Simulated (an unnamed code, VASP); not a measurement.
# Cross-check of HfS2 between VASP and the unnamed code, part 3 of 3

One calculation is typed for both programs; each brings its own data sets. How far apart do they land? The cell is taken from a series of runs on this material, whose earlier steps may have relaxed, scaled, displaced or heated it; both programs get it as it stands.

VASP 6.6.1 and the unnamed code.

So far: Starting point; the unnamed code: zone-centre phonons, PBE, pair 1; VASP: zone-centre phonons, PBE, pair 1; Side by side.

## (5) VASP: zone-centre phonons, PBE, pair 2

Level of this step: PBE; plane waves and PAW (Hf_pv, S) (VASP).

Second derivatives magnify differences that forces hide, and they need a tight electronic threshold.

INCAR

```
SYSTEM = HfS2
PREC = Accurate
ENCUT = 500
EDIFF = 1E-08
NELM = 120
ISMEAR = 0
SIGMA = 0.01
LREAL = .FALSE.
ALGO = Normal
GGA = PE
NBANDS = 17
LASPH = .TRUE.
LORBIT = 11
LWAVE = .FALSE.
LCHARG = .FALSE.
ISIF = 2
IBRION = 8
GGA_COMPAT = .FALSE.
EFERMI = MIDGAP
NELMDL = -8
KPAR = 2
```

POSCAR

```
HfS2
1.0
    3.5788897130      0.0000000000      0.0000000000
   -1.7894448565      3.0994094089      0.0000000000
    0.0000000000      0.0000000000     29.5040000000
Hf S
1 2
Direct
    0.0000000000      0.0000000000      0.3389370933
    0.3333333333      0.6666666667      0.3890632083
    0.6666666667      0.3333333333      0.2888109783
```

KPOINTS

```
Automatic mesh
0
Gamma
9 9 1
0 0 0
```

Potentials, in the order of the species: Hf_pv and S (PBE family, release 64).

Run with:

```bash
$ mpirun -np 2 vasp_std
```

Numbers of over 12 decimals in the logs are rounded to 6 here.

Output:

```text
[... set-up lines as in an earlier step ...]
 entering main loop
       N       E                     dE             d eps       ncg     rms          rms(c)
DAV:   1     0.111672663359E+03    0.11167E+03   -0.90789E+03   504   0.893E+02
DAV:   2    -0.984598849344E+01   -0.12152E+03   -0.11924E+03   551   0.165E+02
DAV:   3    -0.244252332508E+02   -0.14579E+02   -0.14534E+02   545   0.589E+01
DAV:   4    -0.246813964205E+02   -0.25616E+00   -0.25553E+00   568   0.958E+00
[...]
DAV:  28    -0.228994064067E+02   -0.60114E-07    0.75432E-11   399   0.607E-05    0.105E-04
DAV:  29    -0.228994064262E+02   -0.19532E-07    0.16893E-10   384   0.381E-05    0.946E-06
DAV:  30    -0.228994064279E+02   -0.17008E-08    0.26929E-10   369   0.133E-05
   1 F= -.22899406E+02 E0= -.22899406E+02  d E =0.000000E+00
 Linear response reoptimize wavefunctions to high precision
DAV:   1    -0.228994064304E+02   -0.25029E-08    0.25338E-10   386   0.110E-05
DAV:   2    -0.228994064304E+02    0.19099E-10    0.26561E-10   337   0.350E-06
 Linear response DOF=           4
 Linear response progress:
[...]
RMM:  14    -0.103457449314E+00   -0.88572E-07    0.12917E-07  2557   0.348E-05    0.130E-05
RMM:  15    -0.103457425498E+00    0.23816E-07    0.76067E-08  2634   0.193E-05    0.252E-06
RMM:  16    -0.103457432881E+00   -0.73830E-08    0.10995E-08  2344   0.155E-05    0.195E-06
 first order change of Fermi-energy   0.80925E-01
 force on displaced ion       2 direction 1 :  -4.572   0.001   0.002
 Linear response progress:
  Degree of freedom:   4/  4
       N       E                     dE             d eps       ncg     rms          rms(c)
RMM:   1    -0.146665603655E+00   -0.14667E+00    0.13650E-02   999   0.190E+00
RMM:   2    -0.144576185013E+00    0.20894E-02   -0.32524E-03   688   0.345E-01    0.600E-01
RMM:   3    -0.144572472703E+00    0.37123E-05   -0.58177E-04   709   0.109E-01    0.322E-01
RMM:   4    -0.144729487223E+00   -0.15701E-03   -0.15323E-04   721   0.534E-02    0.587E-02
[...]
RMM:  13    -0.144653212492E+00    0.28617E-06    0.10151E-07   739   0.869E-05    0.959E-05
RMM:  14    -0.144652970770E+00    0.24172E-06   -0.74142E-08   793   0.120E-04    0.429E-05
RMM:  15    -0.144652970691E+00    0.78321E-10   -0.52819E-08   775   0.493E-05    0.379E-05
 first order change of Fermi-energy  -0.28670E+00
 force on displaced ion       2 direction 3 :  -0.000  -0.000 -10.841
 Linear response finished
```

Parts of OUTCAR (step 5):

```text
  Total        1.1656775      1.1656775     -0.2221302      0.0000000      0.0000000     -0.0000000
  in kB        5.7066449      5.7066449     -1.0874519      0.0000000      0.0000000     -0.0000000
  external PRESSURE =       3.4419460 kB  Pullay stress =       0.0000000 kB

 POSITION                                       TOTAL-FORCE (eV/Angst)
 -----------------------------------------------------------------------------------
      0.00000      0.00000     10.00000         0.000000      0.000000     -0.000000
     -0.00000      2.06627     11.47892         0.000000      0.000000     -0.067426
      1.78944      1.03314      8.52108        -0.000000     -0.000000      0.067426
 -----------------------------------------------------------------------------------
    total drift:                                0.000000      0.000000      0.000003

[... 1 part as in an earlier step ...]

[... 1 further part left out ...]
```

## (6) the unnamed code: zone-centre phonons, PBE, pair 2

The same cell, functional and mesh now go to the unnamed code, which takes its cutoff from its data sets.

The cell is taken from a series of runs on this material, whose earlier steps may have relaxed, scaled, displaced or heated it; both programs get it as it stands.

input.yaml

```yaml
crystal:
  lattice:
    - [3.578889713, 0.0, 0.0]
    - [-1.7894448565, 3.0994094089, 0.0]
    - [0.0, 0.0, 29.504]
  atoms:
    - { symbol: Hf, position: [0.0, 0.0, 0.3389370933] }
    - { symbol: S, position: [0.3333333333, 0.6666666667, 0.3890632083] }
    - { symbol: S, position: [0.6666666667, 0.3333333333, 0.2888109783] }
  periodic: [true, true, false]
kpoints:
  mp_grid: { grid: [9, 9, 1] }
hamiltonian:
  xc: pbe
  pseudopotentials: { kind: paw, paw: { folder: soft_1 } }
scf:
  occupations: { method: fixed }
output:
  eigenvalues: true
phonons:
  method: dfpt
```

Run with:

```bash
$ dft run input.yaml --threads 4 --pin off --max-ram 16384MiB --backend cpu --events-out ev --progress --plain --runs-dir out
```

Output:

```text
[...]
Crystal: 3 atoms, lattice volume = 327.271 Å³
Basis set: ecut = 420 eV, 6285 PW (Γ), exchange–correlation on 48×48×400 points (8 copies of the dense FFT grid, shifted against one another)
Bands: 23, of which v1, the nominal top of the filled ones, is band 19 counted from 1 (18 counted from 0)
Symmetry: 12 space group operations
[...]
k-point 2: bands = [... 15 lower, -8.6357, -8.5018, -7.0685, -6.8903, -4.6101, -3.0620, -2.8074, -1.3519]
  k-point 24: bands = [... 15 lower, -8.8835, -8.5961, -8.3973, -7.3767, -3.7571, -3.4474, -1.8971, -1.1182]
[...]
ASR residual: 3.812e-5 → 0.000e0 eV/Å²; symmetrization residual: 4.888e-6 eV/Å²
[...]
ASR residual per site (eV/Å²): 3.81e-5 1.19e-5 9.57e-6
  Γ frequencies (cm⁻¹): 0.00 0.00 0.00 144.84 144.84 251.04 251.04 325.09 326.75
[...]
[key lines of the parts left out:]
SCF converged after 11 iterations
Free energy (F): -17531.019680 eV
Fermi energy:    -6.240200 eV
```

Run time: 30 s. Hardware: 4 threads of Arm Neoverse V2, shared host; peak memory 1.1 GiB.

## (7) Side by side

What differs besides the data sets and the points named for the pairs above, as far as they apply: the data sets hold 38 valence electrons in the unnamed code (on its PAW soft_1 files) and 22 in VASP. Total energies have different zeros and are not compared.

Both answers:

```tsv
quantity	unnamed code	VASP	difference
optical mode 1 to 2 (cm⁻¹)	144.8	142.5	+1.65 %
optical mode 3 to 4 (cm⁻¹)	251.0	250.3	+0.31 %
optical mode 5 (cm⁻¹)	325.1	324.9	+0.05 %
optical mode 6 (cm⁻¹)	326.8	326.2	+0.16 %
```

Modes are paired by rising frequency, not by their patterns, so a pair may set unlike modes beside each other; they are those without the splitting of longitudinal modes. Where the cell holds vacuum, a pressure given here is an average over it and none of the material.

## (8) VASP: zone-centre phonons, PBE, pair 3

Second derivatives magnify differences that forces hide, and they need a tight electronic threshold.

INCAR is that of step 5.

POSCAR

```
HfS2
1.0
    3.5423704302      0.0000000000      0.0000000000
   -1.7711852151      3.1626626621      0.0000000000
    0.0000000000      0.0000000000     29.5040000000
Hf S
1 2
Direct
    0.0000000000      0.0000000000      0.3389370933
    0.3310912190      0.6621824381      0.3887927394
    0.6689087809      0.3378175619      0.2890814472
```

KPOINTS is that of step 5.

Run with:

```bash
$ mpirun -np 2 vasp_std
```

Output:

```text
[... set-up lines as in an earlier step ...]
 entering main loop
       N       E                     dE             d eps       ncg     rms          rms(c)
DAV:   1     0.114853302036E+03    0.11485E+03   -0.91514E+03  1050   0.895E+02
DAV:   2    -0.884169728195E+01   -0.12369E+03   -0.12057E+03  1121   0.167E+02
DAV:   3    -0.244577225815E+02   -0.15616E+02   -0.15508E+02  1170   0.595E+01
DAV:   4    -0.247104281193E+02   -0.25271E+00   -0.25204E+00  1243   0.944E+00
[...]
DAV:  28    -0.228989616774E+02   -0.47728E-07    0.15395E-10   896   0.480E-05    0.133E-04
DAV:  29    -0.228989617158E+02   -0.38334E-07    0.79019E-11   826   0.427E-05    0.575E-05
DAV:  30    -0.228989617172E+02   -0.14202E-08    0.24891E-10   897   0.137E-05
   1 F= -.22898962E+02 E0= -.22898962E+02  d E =0.000000E+00
 Linear response reoptimize wavefunctions to high precision
DAV:   1    -0.228989617202E+02   -0.30441E-08    0.23073E-10   835   0.132E-05
DAV:   2    -0.228989617203E+02   -0.75488E-10    0.23661E-10   678   0.403E-06
 Linear response DOF=           6
 Linear response progress:
[...]
RMM:  17    -0.104035558908E+00   -0.78458E-08   -0.13462E-07  1554   0.318E-05    0.475E-06
RMM:  18    -0.104035572132E+00   -0.13224E-07   -0.74004E-08  1511   0.297E-05    0.172E-06
RMM:  19    -0.104035568516E+00    0.36156E-08   -0.68917E-08  1331   0.268E-05    0.641E-07
 first order change of Fermi-energy   0.25670E+00
 force on displaced ion       2 direction 2 :  -0.000  -4.463   0.344
 Linear response progress:
  Degree of freedom:   6/  6
       N       E                     dE             d eps       ncg     rms          rms(c)
RMM:   1    -0.146149250598E+00   -0.14615E+00    0.13385E-02  2104   0.190E+00
RMM:   2    -0.144065303412E+00    0.20839E-02   -0.32705E-03  1442   0.344E-01    0.587E-01
RMM:   3    -0.144062792721E+00    0.25107E-05   -0.57328E-04  1498   0.108E-01    0.316E-01
RMM:   4    -0.144221677818E+00   -0.15889E-03   -0.15903E-04  1524   0.534E-02    0.570E-02
[...]
RMM:  25    -0.144141337384E+00   -0.44890E-09   -0.24106E-07  1224   0.346E-05    0.150E-07
RMM:  26    -0.144141337902E+00   -0.51840E-09   -0.24051E-07  1023   0.345E-05    0.120E-07
RMM:  27    -0.144141337906E+00   -0.37863E-11   -0.24014E-07  1061   0.345E-05    0.461E-08
 first order change of Fermi-energy  -0.32841E+00
 force on displaced ion       2 direction 3 :  -0.000   0.354 -10.634
 Linear response finished
```

OUTCAR, selected parts (step 8):

```text
  Total        1.5746810      0.0537719     -0.2204952      0.0000000      0.0058034      0.0000000
  in kB        7.6326514      0.2606382     -1.0687643      0.0000000      0.0281297      0.0000000
  external PRESSURE =       2.2748418 kB  Pullay stress =       0.0000000 kB

 POSITION                                       TOTAL-FORCE (eV/Angst)
 -----------------------------------------------------------------------------------
      0.00000      0.00000     10.00000         0.000000      0.000000      0.000000
     -0.00000      2.09426     11.47094        -0.000000      0.002059     -0.067390
      1.77119      1.06840      8.52906         0.000000     -0.002059      0.067390
 -----------------------------------------------------------------------------------
    total drift:                                0.000000     -0.000000      0.000011

[... 2 further parts left out ...]
```

## (9) the unnamed code: zone-centre phonons, PBE, pair 3

The same cell, functional and mesh now go to the unnamed code, which takes its cutoff from its data sets.

The cell is taken from a series of runs on this material, whose earlier steps may have relaxed, scaled, displaced or heated it; both programs get it as it stands.

input.yaml, the sections that differ from step 6:

```yaml
crystal:
  lattice:
    - [3.5423704302, 0.0, 0.0]
    - [-1.7711852151, 3.1626626621, 0.0]
    - [0.0, 0.0, 29.504]
  atoms:
    - { symbol: Hf, position: [0.0, 0.0, 0.3389370933] }
    - { symbol: S, position: [0.331091219, 0.6621824381, 0.3887927394] }
    - { symbol: S, position: [0.668908781, 0.3378175619, 0.2890814472] }
  periodic: [true, true, false]
# kpoints, hamiltonian, scf, output, phonons: as in step 6
```

Run with:

```bash
$ dft run input.yaml --threads 4 --pin off --max-ram 16384MiB --backend cpu --events-out ev --progress --plain --runs-dir out
```

Output:

```text
[...]
Crystal: 3 atoms, lattice volume = 330.543 Å³
Basis set: ecut = 420 eV, 6393 PW (Γ), exchange–correlation on 60×60×400 points (8 copies of the dense FFT grid, shifted against one another)
Bands: 23, of which v1, the nominal top of the filled ones, is band 19 counted from 1 (18 counted from 0)
Symmetry: 4 space group operations
[...]
k-point 2: bands = [... 15 lower, -8.5617, -8.5578, -6.9561, -6.9142, -4.6822, -3.0262, -2.7669, -1.4354]
  k-point 24: bands = [... 15 lower, -8.8661, -8.5492, -8.4557, -7.3833, -3.8041, -3.5120, -1.7803, -1.2207]
[...]
ASR residual: 1.666e-4 → 0.000e0 eV/Å²; symmetrization residual: 3.231e-6 eV/Å²
[...]
ASR residual per site (eV/Å²): 1.67e-4 3.34e-5 2.84e-5
  Γ frequencies (cm⁻¹): 0.00 0.00 0.00 140.79 144.92 248.78 252.11 322.62 323.57
[...]
[key lines of the parts left out:]
SCF converged after 11 iterations
Free energy (F): -17531.020567 eV
Fermi energy:    -6.191075 eV
```

Elapsed: 52 s, on 4 threads of Arm Neoverse V2, shared host; peak memory 1.2 GiB.

## (10) Differences

What differs besides the data sets and the points named for the pairs above, as far as they apply: the data sets hold 38 valence electrons in the unnamed code (on its PAW soft_1 files) and 22 in VASP. Total energies have different zeros and are not compared.

Both answers:

```tsv
quantity	unnamed code	VASP	difference
optical mode 1 (cm⁻¹)	140.8	138.5	+1.65 %
optical mode 2 (cm⁻¹)	144.9	142.7	+1.53 %
optical mode 3 (cm⁻¹)	248.8	247.5	+0.53 %
optical mode 4 (cm⁻¹)	252.1	251.2	+0.37 %
optical mode 5 (cm⁻¹)	322.6	322.4	+0.06 %
optical mode 6 (cm⁻¹)	323.6	323.0	+0.18 %
```

Modes are paired by rising frequency, not by their patterns, so a pair may set unlike modes beside each other; they are those without the splitting of longitudinal modes. Where the cell holds vacuum, a pressure given here is an average over it and none of the material.

## (11) Outcome

```
r.m.s. difference of the optical zone-centre modes, each program's sorted by frequency (zone-centre phonons, PBE, pair 1) : 1.3 cm⁻¹
difference in optical mode 1 to 2 (zone-centre phonons, PBE, pair 1)                                                      : +1.5 %
r.m.s. difference of the optical zone-centre modes, each program's sorted by frequency (zone-centre phonons, PBE, pair 2) : 1.4 cm⁻¹
difference in optical mode 1 to 2 (zone-centre phonons, PBE, pair 2)                                                      : +1.7 %
r.m.s. difference of the optical zone-centre modes, each program's sorted by frequency (zone-centre phonons, PBE, pair 3) : 1.5 cm⁻¹
difference in optical mode 1 (zone-centre phonons, PBE, pair 3)                                                           : +1.6 %
```

**Reading.** The r.m.s. difference of the optical zone-centre modes, each program's sorted by frequency is 1.3 cm⁻¹ (zone-centre phonons, PBE, pair 1). The data sets hold unlike numbers of valence electrons (38 in the unnamed code and 22 in VASP), so part of the differences may come from the potentials. Among the rows given in per cent, the largest difference of the zone-centre phonons, PBE, pair 1 pair is in optical mode 1 to 2, +1.5 %. Among the rows given in per cent, the largest difference of the zone-centre phonons, PBE, pair 2 pair is in optical mode 1 to 2, +1.7 %. Among the rows given in per cent, the largest difference of the zone-centre phonons, PBE, pair 3 pair is in optical mode 1, +1.6 %. How closely two codes agree says nothing of how well the functional describes the real material.

[Lines on the potential files, build, host, timing and source positions are cut from VASP's logs without a mark.]

[Logs are printed without paths, hosts, clocks, repeated set-up lines and the standing remarks that a program may print on its own settings, such as how far it seeks lower states.]

[Hosts, paths, dates, database ids (printed as entryN), source tags and the programs' standing remarks are cut or masked in the printed files.]

[VASP runs that did not converge can be left out without a line of their own.]
